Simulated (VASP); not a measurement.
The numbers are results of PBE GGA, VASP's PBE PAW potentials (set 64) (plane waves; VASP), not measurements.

VASP ran on this input.

**POSCAR**
```
Rb(110) slab
1
    4.9124311494     0.0000000000     0.0000000000
   -1.6374773845     4.6314843793     0.0000000000
    0.0000000000     0.0000000000    27.0923814062
Rb
3
Direct
  0.5000000000   0.5000000000   0.3519520000
  0.0000000000   0.0000000000   0.5000000000
  0.5000000000   0.5000000000   0.6480480000
```

### INCAR
```
ALGO = Normal
DIPOL = 0.5 0.5 0.5
EDIFF = 1E-6
ENCUT = 400
GGA = PE
IDIPOL = 3
ISMEAR = 1
LASPH = T
LCHARG = F
LDIPOL = T
LMAXMIX = 4
LORBIT = 11
LREAL = F
LVHAR = T
LWAVE = F
NELM = 100
NELMIN = 4
PREC = Normal
SIGMA = 0.1
SYSTEM = Rb(110) slab
```

**KPOINTS**
```
kpoints
0
Gamma
6 6 1
```

POTCAR, in this order: Rb_sv (PBE.64 set). Program: vasp_std. Read from the step before: WAVECAR.

What VASP printed:

File OSZICAR:
```
       N       E                     dE             d eps       ncg     rms          rms(c)
DAV:   1    -0.257335738502E+01   -0.25734E+01   -0.38247E-06   422   0.350E-03    0.101E-03
DAV:   2    -0.257335722977E+01    0.15525E-06   -0.76111E-07   393   0.213E-03    0.224E-04
DAV:   3    -0.257335721557E+01    0.14205E-07   -0.96314E-08   239   0.924E-04    0.157E-04
DAV:   4    -0.257335721066E+01    0.49104E-08   -0.89494E-09   229   0.457E-04
   1 F= -.25733572E+01 E0= -.25739491E+01  d E =0.177573E-02
```

File OUTCAR:
```
------------------------ aborting loop because EDIFF is reached ----------------------------------------
  FORCE on cell =-STRESS in cart. coord.  units (eV):
  Direction    XX          YY          ZZ          XY          YZ          ZX
  --------------------------------------------------------------------------------------
  Total       -0.1734281     -0.2968280      0.0113896     -0.1745138      0.0000000      0.0000000
  in kB       -0.4507816     -0.7715278      0.0296043     -0.4536035      0.0000000      0.0000000
  external PRESSURE =      -0.3975683 kB  Pullay stress =       0.0000000 kB
  volume of cell :      616.40
      direct lattice vectors                 reciprocal lattice vectors
     4.912431149  0.000000000  0.000000000     0.203565194  0.071971181  0.000000000
    -1.637477384  4.631484379  0.000000000     0.000000000  0.215913499  0.000000000
     0.000000000  0.000000000 27.092381406     0.000000000  0.000000000  0.036910746
 POSITION                                       TOTAL-FORCE (eV/Angst)
 -----------------------------------------------------------------------------------
      1.63748      2.31574      9.53522         0.000000      0.000000     -0.002984
      0.00000      0.00000     13.54619         0.000000      0.000000      0.000000
      1.63748      2.31574     17.55716        -0.000000     -0.000000      0.002984
 -----------------------------------------------------------------------------------
    total drift:                                0.000000     -0.000000      0.000000
  FREE ENERGIE OF THE ION-ELECTRON SYSTEM (eV)
  ---------------------------------------------------
  free  energy   TOTEN  =        -2.5733572107 eV

  energy  without entropy=       -2.5751329438  energy(sigma->0) =       -2.57394912

 total charge

# of ion       s       p       d       tot
------------------------------------------
    1        1.965   5.323   0.004   7.292
    2        1.964   5.325   0.006   7.294
    3        1.965   5.323   0.004   7.292
--------------------------------------------------
tot          5.894  15.971   0.013  21.878
```
(Selected blocks of OUTCAR.)

The cell is a thin slab with vacuum, built from Rb (bcc): (110) face.
